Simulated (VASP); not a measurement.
# HgPd (F-43m) in VASP: notebook

HgPd is run at these levels: PBE; tasks: single point, relaxation of cell and atoms.

Program: VASP 6.6.1. These are calculated values, not measurements. Logs are shortened: lines on timing, memory, paths and dates and some standing lists are left out, and cuts for length are marked.

## (1) The cell of the first run

Symmetry: F-43m, No. 216, cubic system. The conventional cell has a = 5.781 Å, b = 5.781 Å, c = 5.781 Å, α = 90.00°, β = 90.00°, γ = 90.00°. Hg (site symmetry -43m) has 4 Pd at 2.50 Å within 3.3 Å. Pd (site symmetry -43m) has 4 Hg at 2.50 Å within 3.3 Å.

## (2) Single point, PBE

Contents of INCAR:

```
SYSTEM = HgPd
  ALGO = Normal
  EDIFF = 1E-6
  ENCUT = 500
  GGA = PE
  GGA_COMPAT = .FALSE.
  ISIF = 2
  ISMEAR = 0
  LASPH = .TRUE.
  LCHARG = .TRUE.
  LELF = .TRUE.
  LREAL = .FALSE.
  LVHAR = .TRUE.
  LWAVE = .FALSE.
  NBANDS = 18
  NELM = 120
  PREC = Accurate
  SIGMA = 0.1
```

Contents of KPOINTS:

```
k-points
0
G
  7 7 7
  0 0 0
```

Contents of POSCAR:

```
HgPd
1.0
    0.0000000000      2.8903532749      2.8903532749
    2.8903532749      0.0000000000      2.8903532749
    2.8903532749      2.8903532749      0.0000000000
Hg Pd
1 1
Direct
    0.0000000000      0.0000000000      0.0000000000
    0.2500000000      0.2500000000      0.2500000000
```

Potentials or basis: VASP PAW PBE potentials, release 64 (Hg, Pd).

Run with:

```sh
cat potpaw_PBE.64/Hg/POTCAR potpaw_PBE.64/Pd/POTCAR > POTCAR
mpirun -np 1 vasp_std > vasp.out
```

OUTCAR:

```text
SYSTEM = HgPd
   EDIFF = 1E-6
   ENCUT = 500
   GGA = PE
   ISIF = 2
   ISMEAR = 0
   LASPH = .TRUE.
   LREAL = .FALSE.
   NELM = 120
   PREC = Accurate

 ion  position               nearest neighbor table
   1  0.000  0.000  0.000-   2 2.50   2 2.50   2 2.50   2 2.50
   2  0.250  0.250  0.250-   1 2.50   1 2.50   1 2.50   1 2.50

  LATTYP: Found a face centered cubic cell.
 ALAT       =     5.7807065498

  Lattice vectors:

 A1 = (   0.0000000000,   2.8903532749,   2.8903532749)
 A2 = (   2.8903532749,   0.0000000000,   2.8903532749)
 A3 = (   2.8903532749,   2.8903532749,   0.0000000000)

Analysis of symmetry for initial positions (statically):
=====================================================================
 Subroutine PRICEL returns:
 Original cell was already a primitive cell.

 Routine SETGRP: Setting up the symmetry group for a
 face centered cubic supercell.

 Subroutine GETGRP returns: Found 24 space group operations
 (whereof 24 operations were pure point group operations)
 out of a pool of 48 trial point group operations.

The static configuration has the point symmetry T_d .

Analysis of symmetry for dynamics (positions and initial velocities):
=====================================================================
 Subroutine PRICEL returns:
 Original cell was already a primitive cell.

 Routine SETGRP: Setting up the symmetry group for a
 face centered cubic supercell.

 Subroutine GETGRP returns: Found 24 space group operations
 (whereof 24 operations were pure point group operations)
 out of a pool of 48 trial point group operations.

The dynamic configuration has the point symmetry T_d .

 Subroutine INISYM returns: Found 24 space group operations
 (whereof 24 operations are pure point group operations),
 and found     1 'primitive' translations

----------------------------------------------------------------------------------------

                                     Primitive cell

  volume of cell :      48.2928

  direct lattice vectors                    reciprocal lattice vectors
     0.000000000  2.890353275  2.890353275    -0.172989234  0.172989234  0.172989234
     2.890353275  0.000000000  2.890353275     0.172989234 -0.172989234  0.172989234
     2.890353275  2.890353275  0.000000000     0.172989234  0.172989234 -0.172989234

  length of vectors
     4.087576801  4.087576801  4.087576801     0.299626143  0.299626143  0.299626143

  position of ions in fractional coordinates (direct lattice)
     0.000000000  0.000000000  0.000000000
     0.250000000  0.250000000  0.250000000

  ion indices of the primitive-cell ions
   primitive index   ion index
                 1           1
                 2           2

----------------------------------------------------------------------------------------

 KPOINTS: k-points

Automatic generation of k-mesh.
 Grid dimensions read from file:
 generate k-points for:    7    7    7

 Generating k-lattice:

  Cartesian coordinates                     Fractional coordinates (reciprocal lattice)
    -0.024712748  0.024712748  0.024712748     0.142857143  0.000000000  0.000000000
     0.024712748 -0.024712748  0.024712748     0.000000000  0.142857143  0.000000000
     0.024712748  0.024712748 -0.024712748     0.000000000  0.000000000  0.142857143

  Length of vectors
     0.042803735  0.042803735  0.042803735

  Shift w.r.t. Gamma in fractional coordinates (k-lattice)
     0.000000000  0.000000000  0.000000000

 Subroutine IBZKPT returns following result:
 ===========================================

 Found     20 irreducible k-points:

 Following reciprocal coordinates:
            Coordinates               Weight
  0.000000  0.000000  0.000000      1.000000
  0.142857  0.000000  0.000000      8.000000
  0.285714  0.000000  0.000000      8.000000
  0.428571  0.000000  0.000000      8.000000
  0.142857  0.142857  0.000000      6.000000
  0.285714  0.142857  0.000000     24.000000
[... 12 lines left out ...]
 -0.428571  0.428571  0.142857     24.000000
 -0.285714  0.428571  0.142857     24.000000
   k-points           NKPTS =     20   k-points in BZ     NKDIM =     20   number of bands    NBANDS=     18
   number of dos      NEDOS =    301   number of ions     NIONS =      2
   total plane-waves  NPLWV =  27000
   dimension x,y,z NGX =    30 NGY =   30 NGZ =   30
   dimension x,y,z NGXF=    60 NGYF=   60 NGZF=   60
   ions per type =               1   1
   NGX,Y,Z   is equivalent  to a cutoff of  12.20, 12.20, 12.20 a.u.
   NGXF,Y,Z  is equivalent  to a cutoff of  24.40, 24.40, 24.40 a.u.
 SYSTEM =  HgPd
   PREC   = accura    normal or accurate (medium, high low for compatibility)
   ISTART =      0    job   : 0-new  1-cont  2-samecut
   ICHARG =      2    charge: 1-file 2-atom 10-const
   ISPIN  =      1    spin polarized calculation?
   LNONCOLLINEAR =      F non collinear calculations
   LSORBIT =      F    spin-orbit coupling
   LASPH  =      T    aspherical Exc in radial PAW
   ENCUT  =  500.0 eV  36.75 Ry    6.06 a.u.   7.45  7.45  7.45*2*pi/ulx,y,z
   NELM   =    120;   NELMIN=  2; NELMDL= -5     # of ELM steps
   EDIFF  = 0.1E-05   stopping-criterion for ELM
   LREAL  =      F    real-space projection
   EDIFFG = 0.1E-04   stopping-criterion for IOM
   NSW    =      0    number of steps for IOM
   IBRION =     -1    ionic relax: 0-MD 1-quasi-New 2-CG
   NFREE  =      0    steps in history (QN), initial steepest desc. (CG)
   ISIF   =      2    stress and relaxation
   ISYM   =      2    0-nonsym 1-usesym 2-fastsym
   POTIM  = 0.5000    time-step for ionic-motion
   TEBEG  =    0.0;   TEEND  =   0.0 temperature during run
   PSTRESS=    0.0 pullay stress
   NELECT =      22.0000    total number of electrons
   NUPDOWN=      -1.0000    fix difference up-down
   EMIN   =  10.00;   EMAX   =-10.00  energy-range for DOS
   EFERMI =   0.00;   METHOD = LEGACY
   ISMEAR =     0;   SIGMA  =   0.10  broadening in eV -4-tet -1-fermi 0-gaus
   EFERMI_NEDOS =   21; number of points for ismear=-14 and -15
   IALGO  =     38    algorithm
   IMIX   =      4    mixing-type and parameters
     AMIX     =   0.40;   BMIX     =  1.00
     AMIX_MAG =   1.60;   BMIX_MAG =  1.00
  volume/ion in A,a.u.               =      24.15       162.95
  Fermi-wavevector in a.u.,A,eV,Ry     =   1.259664  2.380420 21.589099  1.586754
  Thomas-Fermi vector in A             =   2.393213
   LORBIT       =      0    0 simple, 1 ext, 2 COOP (PROOUT), +10 PAW based schemes
   GGA     = PE    functional components
   LHFCALC =     F    Hartree Fock is set to
   AEXX    =    0.0000 exact exchange contribution
   IVDW    =     0    specifies the selected vdW correction
   LEPSILON=     F    determine dielectric tensor
   LRPA    =     F    only Hartree local field effects (RPA)
 non-spin polarized calculation
 Gauss-broadening in eV      SIGMA  =   0.10
  energy-cutoff  :      500.00
  volume of cell :       48.29
 maximum number of plane-waves:      1243
 NGX is ok and might be reduce to    30
   NGX = 15   NGY = 15   NGZ = 15

 number of electron      22.0000003 magnetization

 Free energy of the ion-electron system (eV)
  ---------------------------------------------------
  ext. energy  EPLUGINS =         0.00000000
  ---------------------------------------------------
  free energy    TOTEN  =        -3.91881379 eV

  energy without entropy =       -3.91030579  energy(sigma->0) =       -3.91455979

 E-fermi :   3.0906     XC(G=0): -10.1833

 val. band max:        3.0785755037   @ k =  -0.4286   0.1429   0.0000
 cond. band min:       3.0964132529   @ k =  -0.2857   0.4286   0.1429
 fundamental gap:      0.0178377493
 Fermi energy:         3.0905995880

 k-point     1 :       0.0000    0.0000    0.0000
  band No.  band energies     occupation
      1      -3.8765      2.00000
      2      -3.8071      2.00000
      3      -3.8071      2.00000
      4      -3.8071      2.00000
      5      -3.7070      2.00000
      6      -3.7070      2.00000
[... 10 lines left out ...]
     17      14.1810      0.00000
     18      14.1810      0.00000

 k-point     2 :       0.1429    0.0000    0.0000
  band No.  band energies     occupation
      1      -3.8570      2.00000
      2      -3.8570      2.00000
      3      -3.8543      2.00000
      4      -3.6304      2.00000
      5      -3.6304      2.00000
      6      -3.5679      2.00000
[... 10 lines left out ...]
     17      15.1565      0.00000
     18      15.1565      0.00000

 k-point     3 :       0.2857    0.0000    0.0000
  band No.  band energies     occupation
      1      -3.9172      2.00000
      2      -3.8676      2.00000
      3      -3.8676      2.00000
      4      -3.5653      2.00000
      5      -3.5653      2.00000
      6      -2.8145      2.00000
[... 10 lines left out ...]
     17      15.0636      0.00000
     18      15.0636      0.00000

 k-point     4 :       0.4286    0.0000    0.0000
  band No.  band energies     occupation
      1      -3.9676      2.00000
      2      -3.8277      2.00000
      3      -3.8277      2.00000
      4      -3.5673      2.00000
      5      -3.5673      2.00000
      6      -2.0955      2.00000
[... 291 lines left out ...]
      4      -3.5338      2.00000
      5      -3.4456      2.00000
      6      -1.7107      2.00000
[... 10 lines left out ...]
     17      16.1696      0.00000
     18      18.2689      0.00000

 k-point    19 :      -0.4286    0.4286    0.1429
  band No.  band energies     occupation
      1      -4.0717      2.00000
      2      -3.9095      2.00000
      3      -3.7807      2.00000
      4      -3.5865      2.00000
      5      -3.3466      2.00000
      6      -1.4928      2.00000
[... 10 lines left out ...]
     17      17.2373      0.00000
     18      19.5179      0.00000

 k-point    20 :      -0.2857    0.4286    0.1429
  band No.  band energies     occupation
      1      -4.0586      2.00000
      2      -3.9286      2.00000
      3      -3.8070      2.00000
      4      -3.5219      2.00000
      5      -3.3834      2.00000
      6      -1.4394      2.00000
[... 10 lines left out ...]
     17      16.0846      0.00000
     18      16.9800      0.00000

------------------------ aborting loop because EDIFF is reached ----------------------------------------

  FORCE on cell =-STRESS in cart. coord.  units (eV):
  Direction    XX          YY          ZZ          XY          YZ          ZX
  --------------------------------------------------------------------------------------
  -------------------------------------------------------------------------------------
  Total        4.8018202      4.8018202      4.8018202      0.0000000      0.0000000     -0.0000000
  in kB      159.3065722    159.3065722    159.3065722      0.0000000      0.0000000     -0.0000000
  external PRESSURE =     159.3065722 kB  Pullay stress =       0.0000000 kB

 VOLUME and BASIS-vectors are now :
 -----------------------------------------------------------------------------
  energy-cutoff  :      500.00
  volume of cell :       48.29
      direct lattice vectors                 reciprocal lattice vectors
     0.000000000  2.890353275  2.890353275    -0.172989234  0.172989234  0.172989234
     2.890353275  0.000000000  2.890353275     0.172989234 -0.172989234  0.172989234
     2.890353275  2.890353275  0.000000000     0.172989234  0.172989234 -0.172989234

 POSITION                                       TOTAL-FORCE (eV/Angst)
 -----------------------------------------------------------------------------------
      0.00000      0.00000      0.00000         0.000000      0.000000      0.000000
      1.44518      1.44518      1.44518        -0.000000     -0.000000     -0.000000
 -----------------------------------------------------------------------------------
    total drift:                               -0.000000     -0.000000     -0.000000

  FREE ENERGIE OF THE ION-ELECTRON SYSTEM (eV)
  ---------------------------------------------------
  free  energy   TOTEN  =        -3.9188137859 eV

  energy  without entropy=       -3.9103057920  energy(sigma->0) =       -3.91455979
```

It took 21 s on 1 thread of Intel Xeon 8259CL, shared host; peak memory 0.18 GiB.

Results:

* Free energy: -3.9188 eV
* Pressure: 15.9 GPa
* Band gap on the k mesh: zero (bands 11 and 12 overlap by 0.02 eV)

Levels at points of the mesh, in eV from the Fermi level:
```csv
k point,band 7,band 8,band 9,band 10,band 11,band 12,band 13,band 14,band 15,band 16
"(0.00, 0.00, 0.00)",-2.23,-2.23,-2.23,-1.19,-1.19,9.17,9.95,9.95,9.95,11.09
```

Caveat: the cell stands under pressure; spin-orbit coupling is left out, which moves the levels of the heavy elements.

(Part 1 of 2 ends here.)
